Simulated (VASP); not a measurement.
Level of theory: PBE GGA with D4 dispersion, VASP's PBE PAW potentials (set 64) (plane waves; VASP 6.6.1).

VASP ran on this input.

**INCAR**
```
# general
SYSTEM  = Mg3Sb2
PREC    = Accurate
ENCUT   = 520
LREAL   = .FALSE.
LASPH   = .TRUE.

# electronic loop
EDIFF   = 1E-7
NELM    = 100
ALGO    = Normal
LMAXMIX = 4

# smearing
ISMEAR  = 0
SIGMA   = 0.05

# functional
GGA     = PE
IVDW    = 13

# ions
IBRION  = 2
NSW     = 30
ISIF    = 4
EDIFFG  = -0.01

# output
LWAVE   = .FALSE.
LCHARG  = .FALSE.
```

POSCAR:
```
Mg3Sb2
1
    2.2946189700    -3.9743967988     0.0000000000
    2.2946189700     3.9743967988     0.0000000000
    0.0000000000     0.0000000000     7.2260194078
Mg Sb
3 2
Direct
  1.0000000000   0.0000000000   1.0000000000
  0.3333330000   0.6666670000   0.6328366348
  0.6666670000   0.3333330000   0.3671633652
  0.3333330000   0.6666670000   0.2236373380
  0.6666670000   0.3333330000   0.7763626620
```

**KPOINTS**
```
Automatic
0
gamma
  6 6 3
```

POTCAR, in this order: Mg Sb (PBE.64 set). Program: vasp_std.

**Question.** What does the run give for the energy per atom (σ→0), dispersion energy?

**Answer.** 
```
Quantity                       Result
---------------------  --------------
energy per atom (σ→0)  -3.206 eV/atom
dispersion energy           -1.412 eV
```

File OSZICAR:
```
...
   5 F= -.16028026E+02 E0= -.16028017E+02  d E =-.126769E-02
       N       E                     dE             d eps       ncg     rms          rms(c)
DAV:   1    -0.146163332369E+02   -0.13305E-03   -0.27341E-03   448   0.329E-01    0.156E-02
DAV:   2    -0.146163300505E+02    0.31864E-05   -0.14401E-04   464   0.787E-02    0.864E-03
DAV:   3    -0.146163248895E+02    0.51610E-05   -0.13036E-05   500   0.216E-02    0.295E-03
DAV:   4    -0.146163246346E+02    0.25487E-06   -0.23127E-06   460   0.943E-03    0.113E-03
DAV:   5    -0.146163246207E+02    0.13925E-07   -0.27180E-07   416   0.306E-03
   6 F= -.16028126E+02 E0= -.16028116E+02  d E =-.991677E-04
```

The compound is Mg3Sb2 in the a-la2o3 structure. This cell is one point of a volume scan, at 1.03 of the reference volume. Symmetry was kept, so distortions that lower it aren't found.
